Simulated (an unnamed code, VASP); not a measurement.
# Si7Ge in two plane-wave programs, part 2 of 2

Aim: how closely do two programs agree when they are given the same cell, functional and k mesh? The cell is invented: As first built, before any earlier steps moved the atoms (in the runner's words): ordered cell of the SiGe line on the Si structure. It may not be a known or stable phase. The cell is taken from a series of VASP runs on this material, whose earlier steps may have relaxed, scaled or displaced it; both programs get it as it stands.

VASP 6.6.1 and the unnamed code.

So far. Step 4 (Side by side): The walks stopped with -0.01 GPa left in the unnamed code and -0.01 GPa in VASP; each walk ends within a tolerance, so the volume difference is uncertain by about these residues over the bulk modulus, most in soft cells.

### Step 5. VASP: zone-centre phonons, LDA

Level of this step: LDA; plane waves and PAW (Ge_d, Si); invented cell (VASP).

Second derivatives magnify differences that forces hide, and they need a tight electronic threshold.

The input, INCAR:

```
SYSTEM = Si7Ge
PREC = Accurate
ENCUT = 500
EDIFF = 1E-08
NELM = 100
ISMEAR = 0
SIGMA = 0.03
LREAL = .FALSE.
ALGO = Normal
GGA = CA
NBANDS = 29
LORBIT = 11
LWAVE = .FALSE.
LCHARG = .FALSE.
KPAR = 8
IBRION = 6
NFREE = 2
POTIM = 0.015
NSW = 1
ISIF = 2
```

The input, POSCAR:

```
Si7Ge
1.0
    5.4261796241      0.0000000000      0.0000000000
    0.0000000000      5.4261796241      0.0000000000
    0.0000000000      0.0000000000      5.4261796241
Ge Si
1 7
Direct
    0.5000000000      0.0000000000      0.5000000000
    0.2475471977      0.2524528023      0.2475471977
    0.5000000000      0.5000000000      0.0000000000
    0.2475471977      0.7475471977      0.7524528023
    0.0000000000      0.0000000000      0.0000000000
    0.7524528023      0.2524528023      0.7524528023
    0.0000000000      0.5000000000      0.5000000000
    0.7524528023      0.7475471977      0.2475471977
```

The input, KPOINTS:

```
Automatic mesh
0
Gamma
4 4 4
0 0 0
```

PAW data sets: Ge_d and Si (LDA family, release 64).

The run is started by

```console
$ mpirun -np 16 vasp_std
```

Numbers of over 12 decimals in the logs are rounded to 6 here.

What it wrote:

```text
[banner, memory and clock lines left out]
running   16 mpi-ranks, on    1 nodes
[...]
|                                                                             |
|           W    W    AA    RRRRR   N    N  II  N    N   GGGG   !!!           |
|           W    W   A  A   R    R  NN   N  II  NN   N  G    G  !!!           |
|           W    W  A    A  R    R  N N  N  II  N N  N  G       !!!           |
|           W WW W  AAAAAA  RRRRR   N  N N  II  N  N N  G  GGG   !            |
|           WW  WW  A    A  R   R   N   NN  II  N   NN  G    G                |
|           W    W  A    A  R    R  N    N  II  N    N   GGGG   !!!           |
|                                                                             |
|     For optimal performance we recommend to set                             |
|       NCORE = 2 up to number-of-cores-per-socket                            |
|     NCORE specifies how many cores store one orbital (NPAR=cpu/NCORE).      |
|     This setting can greatly improve the performance of VASP for DFT.       |
[...]
DAV:   1     0.225520789250E+03    0.22552E+03   -0.17189E+04   762   0.171E+03
DAV:   2    -0.125123396792E+02   -0.23803E+03   -0.22449E+03   650   0.466E+02
DAV:   3    -0.463290713659E+02   -0.33817E+02   -0.32345E+02   714   0.105E+02
DAV:   4    -0.478758504301E+02   -0.15468E+01   -0.15438E+01   774   0.260E+01
[...]
DAV:  12    -0.468644480726E+02    0.15235E-05   -0.47399E-06   788   0.116E-02    0.361E-03
DAV:  13    -0.468644480874E+02   -0.14792E-07   -0.36714E-07   734   0.342E-03    0.136E-03
DAV:  14    -0.468644480875E+02   -0.15461E-10   -0.31386E-08   694   0.960E-04
   1 F= -.46864448E+02 E0= -.46864448E+02  d E =-.110069E-10
[... from here on, the cycles between the ionic steps are left out ...]
   2 F= -.46863026E+02 E0= -.46863026E+02  d E =-.552209E-10
   3 F= -.46863026E+02 E0= -.46863026E+02  d E =-.552222E-10
   4 F= -.46862944E+02 E0= -.46862944E+02  d E =-.164288E-10
   5 F= -.46862918E+02 E0= -.46862918E+02  d E =-.353218E-09
   6 F= -.46862901E+02 E0= -.46862901E+02  d E =-.912437E-10
   7 F= -.46862901E+02 E0= -.46862901E+02  d E =-.912394E-10
   8 F= -.46862935E+02 E0= -.46862935E+02  d E =-.675719E-10
   9 F= -.46862935E+02 E0= -.46862935E+02  d E =-.675657E-10
 Finite differences progress:
  Degree of freedom:   4/  4
  Displacement:        2/  2
  Total:               8/  8
```

Parts of OUTCAR (step 5):

```text
  Total       -0.0027813     -0.0071744     -0.0027055      0.0000000      0.0000000     -0.1442303
  in kB       -0.0278920     -0.0719470     -0.0271317      0.0000000      0.0000000     -1.4463871
  external PRESSURE =      -0.0423236 kB  Pullay stress =       0.0000000 kB

  FREE ENERGIE OF THE ION-ELECTRON SYSTEM (eV)
  ---------------------------------------------------
  free  energy   TOTEN  =       -46.8629352804 eV

  energy  without entropy=      -46.8629352804  energy(sigma->0) =      -46.86293528

[... 2 further parts left out ...]
[key lines of the parts left out:]
E-fermi :   5.9422
```

The last energy, forces, stress and levels in OUTCAR belong to the last displaced cell, not to the cell of POSCAR.

### Step 6. The unnamed code: zone-centre phonons, LDA

The same cell, functional (in two slightly different forms), mesh and smearing now go to the unnamed code, which takes its cutoff from its data sets.

The cell is taken from a series of VASP runs on this material, whose earlier steps may have relaxed, scaled or displaced it; both programs get it as it stands.

The input, input.yaml:

```yaml
crystal:
  lattice:
    - [5.4261796241, 0.0, 0.0]
    - [0.0, 5.4261796241, 0.0]
    - [0.0, 0.0, 5.4261796241]
  atoms:
    - { symbol: Ge, position: [0.5, 0.0, 0.5] }
    - { symbol: Si, position: [0.2475471977, 0.2524528023, 0.2475471977] }
    - { symbol: Si, position: [0.5, 0.5, 0.0] }
    - { symbol: Si, position: [0.2475471977, 0.7475471977, 0.7524528023] }
    - { symbol: Si, position: [0.0, 0.0, 0.0] }
    - { symbol: Si, position: [0.7524528023, 0.2524528023, 0.7524528023] }
    - { symbol: Si, position: [0.0, 0.5, 0.5] }
    - { symbol: Si, position: [0.7524528023, 0.7475471977, 0.2475471977] }
hamiltonian:
  xc: lda
  pseudopotentials: { kind: paw }
kpoints:
  mp_grid: { grid: [4, 4, 4] }
scf:
  occupations: { method: gaussian, width: 0.03 }
phonons:
  method: dfpt
  qpoints: [[0, 0, 0]]
```

The run is started by

```console
$ dft run input.yaml --threads 4 --pin off --max-ram 9216MiB --backend cpu --events-out ev --progress --plain --runs-dir out
```

What it wrote:

```text
[...]
Crystal: 8 atoms, lattice volume = 159.765 Å³
Basis set: ecut = 420 eV, 3119 PW (Γ), exchange–correlation on 80×80×80 points (8 copies of the dense FFT grid, shifted against one another)
Bands: 29, of which v1, the nominal top of the filled ones, is band 21 counted from 1 (20 counted from 0)
Symmetry: 24 space group operations
k-points: 36 of 64 (irreducible under 1 space group operation, time reversal used)
[...]
--- Phonons (arbitrary-q DFPT): 1 explicit q-point ---
  q = [0, 0, 0] (of the zone-centre solve; hermiticity 1.46e-6, symmetrization 4.47e-7): -0.00 -0.00 0.00 110.08 110.08 110.08 137.71 137.71 137.71 337.70 337.70 337.70 402.87 407.93 407.93 436.95 436.95 436.95 456.53 456.53 456.53 502.55 502.55 502.55
  sum rule: each row above includes the acoustic sum rule's correction from the zone centre's row sums; it moved no ω² by more than (0.29 cm⁻¹)²
[key lines of the parts left out:]
SCF converged after 10 iterations
Free energy (F): -8476.206320 eV
Fermi energy:    6.681902 eV
```

The job ended after 20 s (4 threads of Arm Neoverse V2, shared host; peak memory 0.94 GiB; 73 s of CPU time).

### Step 7. Side by side

What differs besides the data sets and the points named for the pairs above, as far as they apply: VASP uses finite displacements, the unnamed code perturbation theory. Total energies have different zeros and are not compared.

Both answers:

```
                    quantity  unnamed  VASP  difference
  optical mode 1 to 3 (cm⁻¹)   110.1  109.3     +0.68 %
  optical mode 4 to 6 (cm⁻¹)   137.7  137.7     -0.01 %
  optical mode 7 to 9 (cm⁻¹)   337.7  338.1     -0.11 %
      optical mode 10 (cm⁻¹)   402.9  403.3     -0.11 %
optical mode 11 to 12 (cm⁻¹)   407.9  408.1     -0.05 %
optical mode 13 to 15 (cm⁻¹)   436.9  437.4     -0.10 %
optical mode 16 to 18 (cm⁻¹)   456.5  457.1     -0.12 %
optical mode 19 to 21 (cm⁻¹)   502.6  502.5     +0.01 %
```

Modes are paired by rising frequency and degeneracy, not by their patterns, so a pair may still set unlike modes beside each other.

### Step 8. Outcome

```json
{
 "difference in volume (relaxation of cell and atoms, LDA)": "-0.045 %",
 "r.m.s. difference of the optical zone-centre modes, each program's sorted by frequency (zone-centre phonons, LDA)": "0.43 cm⁻¹",
 "difference in optical mode 1 to 3 (zone-centre phonons, LDA)": "+0.7 %"
}
```

**Reading.** The difference in volume is -0.045 % (relaxation of cell and atoms, LDA), within the 1.2 % picked in this series as the mark of a large difference, as far as the stopping tolerances let one tell. Among the rows given in per cent, the largest difference of the zone-centre phonons, LDA pair is in optical mode 1 to 3, +0.7 %. How closely two codes agree says nothing of how well the functional describes the real material.

[Lines on the potential files, build, host, timing and source positions are cut from VASP's logs without a mark.]

[Logs are printed without paths, hosts, clocks, repeated set-up lines and the standing remarks that a program may print on its own settings, such as how far it seeks lower states.]

[Hosts, paths, dates, database ids (printed as entryN), source tags and the programs' standing remarks are cut or masked in the printed files.]
